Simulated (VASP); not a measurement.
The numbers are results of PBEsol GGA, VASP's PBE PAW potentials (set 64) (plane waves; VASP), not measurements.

Input for VASP

### KPOINTS
```
kpoints
0
Gamma
 10 10 10
```

**POSCAR**
```
Ni3Al
1
    3.5202801057     0.0000000000     0.0000000000
    0.0000000000     3.5202801057     0.0000000000
    0.0000000000     0.0000000000     3.5202801057
Al Ni
1 3
Direct
  0.0000000000   0.0000000000   0.0000000000
  0.0000000000   0.5000000000   0.5000000000
  0.5000000000   0.0000000000   0.5000000000
  0.5000000000   0.5000000000   0.0000000000
```

**INCAR**
```
ISPIN=2   ! spin-polarised
LWAVE=.FALSE.
LMAXMIX=4   ! l cut-off of mixed one-centre charges
MAGMOM=-0.0 0.2 0.2 0.2
LCHARG=.TRUE.
GGA=PS
PREC=Accurate
LREAL=.FALSE.
NEDOS=601   ! DOS grid
LORBIT=11   ! lm-projected
ISMEAR=-5
LEFG=.TRUE.
SYSTEM=Ni3Al
LASPH=.TRUE.   ! aspherical one-centre terms
NELM=100   ! most electronic steps
EDIFF=1E-7   ! SCF stop (eV)
ISIF=2   ! forces and stress, cell fixed
ENCUT=520   ! plane-wave cut-off (eV)
ALGO=Normal   ! blocked Davidson
```

POTCAR, in this order: Al Ni (PBE.64 set). Program: vasp_std.

What VASP printed:

**OUTCAR**
```
 ion  position               nearest neighbor table
   1  0.000  0.000  0.000-   2 2.49   3 2.49   4 2.49   2 2.49   3 2.49   2 2.49   4 2.49   2 2.49
                             3 2.49   4 2.49   3 2.49   4 2.49
   2  0.000  0.500  0.500-   1 2.49   3 2.49   4 2.49   1 2.49   4 2.49   1 2.49   3 2.49   1 2.49
                             3 2.49   4 2.49   4 2.49   3 2.49
   3  0.500  0.000  0.500-   1 2.49   2 2.49   4 2.49   1 2.49   4 2.49   2 2.49   4 2.49   4 2.49
                             1 2.49   2 2.49   1 2.49   2 2.49
   4  0.500  0.500  0.000-   1 2.49   2 2.49   3 2.49   2 2.49   3 2.49   1 2.49   3 2.49   3 2.49
                             1 2.49   2 2.49   2 2.49   1 2.49
  LATTYP: Found a simple cubic cell.
 ALAT       =     3.5202801057
 Subroutine PRICEL returns:
 Original cell was already a primitive cell.
 Subroutine GETGRP returns: Found 48 space group operations
The static configuration has the point symmetry O_h .
The dynamic configuration has the point symmetry O_h .
The overall configuration has the point symmetry O_h .
 Subroutine INISYM returns: Found 48 space group operations
 Subroutine IBZKPT returns following result:
 Found     56 irreducible k-points:

 Following reciprocal coordinates:
            Coordinates               Weight
  0.000000  0.000000  0.000000      1.000000
  0.100000  0.000000  0.000000      6.000000
  0.200000  0.000000  0.000000      6.000000
  0.300000  0.000000  0.000000      6.000000
  0.400000  0.000000  0.000000      6.000000
  0.500000  0.000000  0.000000      3.000000
  0.100000  0.100000  0.000000     12.000000
  0.200000  0.100000  0.000000     24.000000
  0.300000  0.100000  0.000000     24.000000
  0.400000  0.100000  0.000000     24.000000
  0.500000  0.100000  0.000000     12.000000
  0.200000  0.200000  0.000000     12.000000
  0.300000  0.200000  0.000000     24.000000
  0.400000  0.200000  0.000000     24.000000
  0.500000  0.200000  0.000000     12.000000
  0.300000  0.300000  0.000000     12.000000
  0.400000  0.300000  0.000000     24.000000
...
```

### OSZICAR
```
       N       E                     dE             d eps       ncg     rms          rms(c)
DAV:   1     0.191186153510E+03    0.19119E+03   -0.14530E+04  4496   0.211E+03
DAV:   2    -0.179363083482E+02   -0.20912E+03   -0.20195E+03  4484   0.374E+02
DAV:   3    -0.289195140351E+02   -0.10983E+02   -0.10134E+02  4892   0.113E+02
DAV:   4    -0.291870998554E+02   -0.26759E+00   -0.26494E+00  5136   0.164E+01
DAV:   5    -0.291956328776E+02   -0.85330E-02   -0.85239E-02  5504   0.264E+00    0.212E+01
DAV:   6    -0.298895065408E+02   -0.69387E+00   -0.85116E+01  5012   0.151E+02    0.213E+01
DAV:   7    -0.243397001754E+02    0.55498E+01   -0.23396E+01  4920   0.796E+01    0.246E+00
DAV:   8    -0.243133811371E+02    0.26319E-01   -0.50770E-01  4764   0.624E+00    0.149E+00
DAV:   9    -0.242844319473E+02    0.28949E-01   -0.52439E-02  5900   0.323E+00    0.451E-01
DAV:  10    -0.242840307400E+02    0.40121E-03   -0.20644E-03  5300   0.564E-01    0.393E-01
DAV:  11    -0.242849556696E+02   -0.92493E-03   -0.10480E-03  5920   0.532E-01    0.526E-01
DAV:  12    -0.242830259215E+02    0.19297E-02   -0.23909E-03  5472   0.873E-01    0.375E-01
DAV:  13    -0.242818092833E+02    0.12166E-02   -0.73390E-03  5668   0.150E+00    0.132E-01
DAV:  14    -0.242821029804E+02   -0.29370E-03   -0.76994E-04  4868   0.381E-01    0.880E-02
DAV:  15    -0.242820578897E+02    0.45091E-04   -0.14652E-04  5476   0.180E-01    0.429E-02
DAV:  16    -0.242820463340E+02    0.11556E-04   -0.70002E-05  5596   0.127E-01    0.173E-02
DAV:  17    -0.242820371444E+02    0.91897E-05   -0.17462E-05  5432   0.746E-02    0.871E-03
DAV:  18    -0.242820379055E+02   -0.76109E-06   -0.18151E-06  5140   0.191E-02    0.236E-03
DAV:  19    -0.242820393806E+02   -0.14751E-05   -0.22635E-07  3460   0.956E-03    0.199E-03
DAV:  20    -0.242820394582E+02   -0.77550E-07   -0.54872E-08  2408   0.458E-03
   1 F= -.24282039E+02 E0= -.24282039E+02  d E =0.000000E+00  mag=    -0.0003
```

OUTCAR:
```
------------------------ aborting loop because EDIFF is reached ----------------------------------------
  FORCE on cell =-STRESS in cart. coord.  units (eV):
  Direction    XX          YY          ZZ          XY          YZ          ZX
  --------------------------------------------------------------------------------------
  Total       -0.1156643     -0.1156643     -0.1156643      0.0000000     -0.0000000      0.0000000
  in kB       -4.2479379     -4.2479379     -4.2479379      0.0000000     -0.0000000      0.0000000
  external PRESSURE =      -4.2479379 kB  Pullay stress =       0.0000000 kB
  volume of cell :       43.62
      direct lattice vectors                 reciprocal lattice vectors
     3.520280106  0.000000000  0.000000000     0.284068304  0.000000000  0.000000000
     0.000000000  3.520280106  0.000000000     0.000000000  0.284068304  0.000000000
     0.000000000  0.000000000  3.520280106     0.000000000  0.000000000  0.284068304
 POSITION                                       TOTAL-FORCE (eV/Angst)
 -----------------------------------------------------------------------------------
      0.00000      0.00000      0.00000         0.000000      0.000000      0.000000
      0.00000      1.76014      1.76014         0.000000      0.000000      0.000000
      1.76014      0.00000      1.76014         0.000000      0.000000      0.000000
      1.76014      1.76014      0.00000         0.000000      0.000000      0.000000
 -----------------------------------------------------------------------------------
    total drift:                                0.000000      0.000000      0.000000
  FREE ENERGIE OF THE ION-ELECTRON SYSTEM (eV)
  ---------------------------------------------------
  free  energy   TOTEN  =       -24.2820394582 eV

  energy  without entropy=      -24.2820394582  energy(sigma->0) =      -24.28203946

 total charge

# of ion       s       p       d       tot
------------------------------------------
    1        0.409   0.405   0.000   0.814
    2        0.511   0.551   8.399   9.461
    3        0.511   0.551   8.399   9.461
    4        0.511   0.551   8.399   9.461
--------------------------------------------------
tot          1.943   2.057  25.198  29.198

 magnetization (x)

# of ion       s       p       d       tot
------------------------------------------
    1       -0.000   0.000   0.000   0.000
    2        0.000   0.000  -0.000  -0.000
    3        0.000   0.000  -0.000  -0.000
    4        0.000   0.000  -0.000  -0.000
--------------------------------------------------
tot          0.000   0.000  -0.001  -0.001

 Electric field gradients after diagonalization (V/A^2)
 (convention: |V_zz| > |V_xx| > |V_yy|)
----------------------------------------------------------------------
 ion       V_xx      V_yy      V_zz     asymmetry (V_yy - V_xx)/ V_zz
----------------------------------------------------------------------
   1       0.000     0.000    -0.000       0.126
   2       4.883     4.883    -9.766       0.000
   3       4.883     4.883    -9.766       0.000
   4       4.883     4.883    -9.766       0.000
```
(Selected blocks of OUTCAR.)

For a metal the tetrahedron method with Blöchl corrections gives inexact stress and forces.

The compound is Ni3Al in the L1_2 structure. It was relaxed first. The starting moments of 0.2 μB per Ni died away, so the results are for a non-magnetic state. Real Ni3Al is a weak itinerant ferromagnet at low temperature, and a ferromagnetic solution may lie lower; larger starting moments would test this.
